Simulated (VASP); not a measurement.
A VASP calculation is set up with these files.

File POSCAR:
```
TaTe
1
    6.4622977956     0.0000000000     0.0000000000
    0.0000000000     6.4622977956     0.0000000000
    0.0000000000     0.0000000000     6.4622977956
Ta Te
1 1
Direct
  0.0000000000   0.0000000000   0.0000000000
  0.5000000000   0.5000000000   0.5000000000
```

KPOINTS:
```
Automatic mesh
0
Gamma
3 3 3
0 0 0
```

**INCAR**
```
SYSTEM = TaTe
PREC = Accurate
ENCUT = 400
EDIFF = 1E-6
NELM = 100
ALGO = Normal
LREAL = .FALSE.
LASPH = .TRUE.
ISMEAR = 0
SIGMA = 0.05
GGA = PE
LMAXMIX = 6
LWAVE = .FALSE.
LCHARG = .FALSE.
ISIF = 2
```

POTCAR, in this order: Ta_pv Te (PBE.64 set). Program: vasp_std.

What VASP printed:

**standard output**
```
...
DAV:  13    -0.364918894780E+01    0.41689E+00   -0.17621E-01    96   0.230E+00    0.465E+00
DAV:  14    -0.579541355964E+01   -0.21462E+01   -0.11572E+01   152   0.371E+00    0.146E+01
DAV:  15    -0.310004759074E+01    0.26954E+01   -0.77512E+00   132   0.456E+00    0.191E+00
DAV:  16    -0.346512324075E+01   -0.36508E+00   -0.21827E+00   152   0.278E+00    0.361E+00
DAV:  17    -0.372175728694E+01   -0.25663E+00   -0.17434E+00   124   0.320E+00    0.388E+00
DAV:  18    -0.338094262479E+01    0.34081E+00   -0.13096E-01   108   0.173E+00    0.240E+00
DAV:  19    -0.333020805980E+01    0.50735E-01   -0.47762E-02   152   0.734E-01    0.331E-01
DAV:  20    -0.337483645418E+01   -0.44628E-01   -0.45794E-02   144   0.636E-01    0.223E+00
DAV:  21    -0.333152999863E+01    0.43306E-01   -0.41043E-02   144   0.626E-01    0.505E-01
DAV:  22    -0.333278547656E+01   -0.12555E-02   -0.18815E-02   140   0.411E-01    0.317E-01
DAV:  23    -0.333473758339E+01   -0.19521E-02   -0.59251E-03   164   0.137E-01    0.498E-01
DAV:  24    -0.333842361755E+01   -0.36860E-02   -0.39099E-03   152   0.193E-01    0.877E-01
DAV:  25    -0.333522816091E+01    0.31955E-02   -0.25593E-03   172   0.110E-01    0.468E-01
DAV:  26    -0.333940278814E+01   -0.41746E-02   -0.41704E-03   168   0.142E-01    0.948E-01
DAV:  27    -0.333494777023E+01    0.44550E-02   -0.42611E-03   172   0.164E-01    0.385E-01
DAV:  28    -0.333614241671E+01   -0.11946E-02   -0.23274E-03   152   0.119E-01    0.532E-01
DAV:  29    -0.333632205499E+01   -0.17964E-03   -0.16403E-03   172   0.395E-02    0.486E-01
DAV:  30    -0.334055632530E+01   -0.42343E-02   -0.44584E-03   172   0.107E-01    0.983E-01
DAV:  31    -0.333699087636E+01    0.35654E-02   -0.25324E-03   164   0.122E-01    0.635E-01
DAV:  32    -0.333776112576E+01   -0.77025E-03   -0.10377E-03   140   0.806E-02    0.687E-01
DAV:  33    -0.333803746536E+01   -0.27634E-03   -0.50430E-04   148   0.531E-02    0.700E-01
DAV:  34    -0.333631775939E+01    0.17197E-02   -0.36900E-03   172   0.962E-02    0.281E-01
DAV:  35    -0.333765708931E+01   -0.13393E-02   -0.10117E-03   168   0.842E-02    0.543E-01
DAV:  36    -0.333669152799E+01    0.96556E-03   -0.38679E-04   164   0.648E-02    0.371E-01
DAV:  37    -0.333665861092E+01    0.32917E-04   -0.19581E-04   160   0.348E-02    0.352E-01
DAV:  38    -0.333628911933E+01    0.36949E-03   -0.38601E-03   172   0.876E-02    0.131E-01
DAV:  39    -0.333638370416E+01   -0.94585E-04   -0.79623E-04   156   0.807E-02    0.156E-01
DAV:  40    -0.333630193565E+01    0.81769E-04   -0.31366E-04   152   0.675E-02    0.643E-02
DAV:  41    -0.333629462635E+01    0.73093E-05   -0.10654E-04   140   0.267E-02    0.310E-02
DAV:  42    -0.333630109972E+01   -0.64734E-05   -0.85287E-05   156   0.163E-02    0.148E-02
DAV:  43    -0.333630958159E+01   -0.84819E-05   -0.59692E-05   148   0.149E-02    0.241E-02
DAV:  44    -0.333631198115E+01   -0.23996E-05   -0.29156E-05   140   0.110E-02    0.183E-02
DAV:  45    -0.333631539707E+01   -0.34159E-05   -0.23548E-05   116   0.971E-03    0.214E-02
DAV:  46    -0.333631512798E+01    0.26909E-06   -0.18031E-05   100   0.965E-03    0.423E-03
DAV:  47    -0.333631726076E+01   -0.21328E-05   -0.13451E-05    84   0.659E-03    0.787E-03
DAV:  48    -0.333631848697E+01   -0.12262E-05   -0.11503E-05    84   0.465E-03    0.756E-03
DAV:  49    -0.333631920943E+01   -0.72246E-06   -0.92604E-06    84   0.338E-03

 -----------------------------------------------------------------------------
|                                                                             |
|           W    W    AA    RRRRR   N    N  II  N    N   GGGG   !!!           |
|           W    W   A  A   R    R  NN   N  II  NN   N  G    G  !!!           |
|           W    W  A    A  R    R  N N  N  II  N N  N  G       !!!           |
|           W WW W  AAAAAA  RRRRR   N  N N  II  N  N N  G  GGG   !            |
|           WW  WW  A    A  R   R   N   NN  II  N   NN  G    G                |
|           W    W  A    A  R    R  N    N  II  N    N   GGGG   !!!           |
|                                                                             |
|     Your highest band is occupied at some k-points! Unless you are          |
|     performing a calculation for an insulator or semiconductor, without     |
|     unoccupied bands, you have included TOO FEW BANDS!! Please increase     |
|     the parameter NBANDS in file INCAR to ensure that the highest band      |
|     is unoccupied at all k-points. It is always recommended to include      |
|     a few unoccupied bands to accelerate the convergence of                 |
|     molecular-dynamics runs (even for insulators or semiconductors),        |
|     since the presence of unoccupied bands improves wavefunction            |
|     prediction and helps to suppress 'band-crossings'.                      |
|                                                                             |
 -----------------------------------------------------------------------------

   1 F= -.33363192E+01 E0= -.33125891E+01  d E =-.474603E-01
```

**OUTCAR**
```
------------------------ aborting loop because EDIFF is reached ----------------------------------------
  FORCE on cell =-STRESS in cart. coord.  units (eV):
  Direction    XX          YY          ZZ          XY          YZ          ZX
  --------------------------------------------------------------------------------------
  Total       -1.8064736     -1.8064736     -1.8064736      0.0000000      0.0000000      0.0000000
  in kB      -10.7246047    -10.7246047    -10.7246047      0.0000000      0.0000000      0.0000000
  external PRESSURE =     -10.7246047 kB  Pullay stress =       0.0000000 kB
  volume of cell :      269.87
      direct lattice vectors                 reciprocal lattice vectors
     6.462297796  0.000000000  0.000000000     0.154743720  0.000000000  0.000000000
     0.000000000  6.462297796  0.000000000     0.000000000  0.154743720  0.000000000
     0.000000000  0.000000000  6.462297796     0.000000000  0.000000000  0.154743720
 POSITION                                       TOTAL-FORCE (eV/Angst)
 -----------------------------------------------------------------------------------
      0.00000      0.00000      0.00000         0.000000      0.000000      0.000000
      3.23115      3.23115      3.23115         0.000000      0.000000      0.000000
 -----------------------------------------------------------------------------------
    total drift:                               -0.000000     -0.000000     -0.000000
  FREE ENERGIE OF THE ION-ELECTRON SYSTEM (eV)
  ---------------------------------------------------
  free  energy   TOTEN  =        -3.3363192094 eV

  energy  without entropy=       -3.2888589019  energy(sigma->0) =       -3.31258906
```
(Selected blocks of OUTCAR.)

Task: Read the log: what went wrong, and how is it fixed?

Result: The cause: the lattice was typed in bohr, and VASP reads ångström. The run ends without an error. Against the sound run, the energy per atom (σ→0) rises by 5.608 eV/atom; the pressure falls by 0.98 GPa; the volume goes up by 570 %. To mend it, correct POSCAR, correct KPOINTS.
File POSCAR:
```
TaTe
1
    3.4197480000     0.0000000000     0.0000000000
    0.0000000000     3.4197480000     0.0000000000
    0.0000000000     0.0000000000     3.4197480000
Ta Te
1 1
Direct
  0.0000000000   0.0000000000   0.0000000000
  0.5000000000   0.5000000000   0.5000000000
```
**KPOINTS**
```
Automatic mesh
0
Gamma
6 6 6
0 0 0
```
The mended run (PBE GGA, plane waves, VASP's PBE PAW potentials (set 64)) converges, and its OSZICAR ends with
```
   1 F= -.14530460E+02 E0= -.14527935E+02  d E =-.504946E-02
```

The structure was generated: TaTe was put into the CsCl type (Pm-3m), which need not be its known phase. The cell was not relaxed at this level. The electron count is odd and the run is not spin-polarised, which forces a metal. The warning that the highest band is occupied came only in the faulty run with the stretched cell; the mended run, with as many bands, does not give it.
